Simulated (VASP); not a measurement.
The cell holds one TiN (rock salt) (100) slab, with vacuum along c, ions free to move until forces fall under 0.03 eV/Å, no reconstruction beyond this cell, dipole correction on.

Consider the following.

```
TiN
1.0
    3.00460     0.00000     0.00000
    0.00000     3.00460     0.00000
    0.00000     0.00000    27.77977
Ti N
6 6
Direct
  0.00000   0.50000   0.31364
  0.50000   0.00000   0.38639
  0.00000   0.50000   0.46076
  0.50000   0.00000   0.53924
  0.00000   0.50000   0.61361
  0.50000   0.00000   0.68636
  0.00000   0.50000   0.38497
  0.50000   0.00000   0.30698
  0.00000   0.50000   0.53741
  0.50000   0.00000   0.46259
  0.00000   0.50000   0.69302
  0.50000   0.00000   0.61503
```

The numbers are results of PBE GGA, VASP's PBE PAW potentials (set 64) (plane waves; VASP), not measurements. Settings: 450 eV cut-off, 9×9×1 Γ-centred mesh, first-order Methfessel-Paxton smearing of 0.10 eV, potentials Ti_sv N.

```json
{
  "surface_energy": "1.20 J/m^2",
  "work_function": "3.00 eV",
  "band gap (on the k-mesh)": "none (metal, semimetal or under 0.01 eV)"
}
```

The cell is a thin slab with vacuum, built from TiN (rock salt): (100) face.
